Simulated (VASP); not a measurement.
# Cu3N (space group Pm-3m): computed properties

Computed with r2SCAN meta-GGA, VASP's PBE PAW potentials (set 64) (plane waves; VASP 6.6.1).

| Quantity | Value |
|---|---|
| space group | Pm-3m (221) |
| cell | a = b = c = 3.7936 Å, α = β = γ = 90.00° |
| volume per atom | 13.65 Å^3/atom |
| band gap (over mesh and band path) | 0.27 eV |
| smallest direct gap (over mesh and band path) | 0.86 eV |
| band-edge character without spin-orbit coupling | indirect, R to M |
| band gap with spin-orbit coupling | 0.20 eV |
| density | 6.22 g/cm³ |

```
CELL_PARAMETERS angstrom
      3.79355     0.00000     0.00000
      0.00000     3.79355     0.00000
      0.00000     0.00000     3.79355
ATOMIC_POSITIONS crystal
  Cu 0.00000 0.00000 0.50000
  Cu 0.50000 0.00000 0.00000
  Cu 0.00000 0.50000 0.00000
  N  0.00000 0.00000 0.00000
```

The structure comes from a computed database's Cu3N entry (Pm-3m); how it stands against other phases isn't given here. It was relaxed first. Symmetry was kept, so distortions that lower it aren't found.
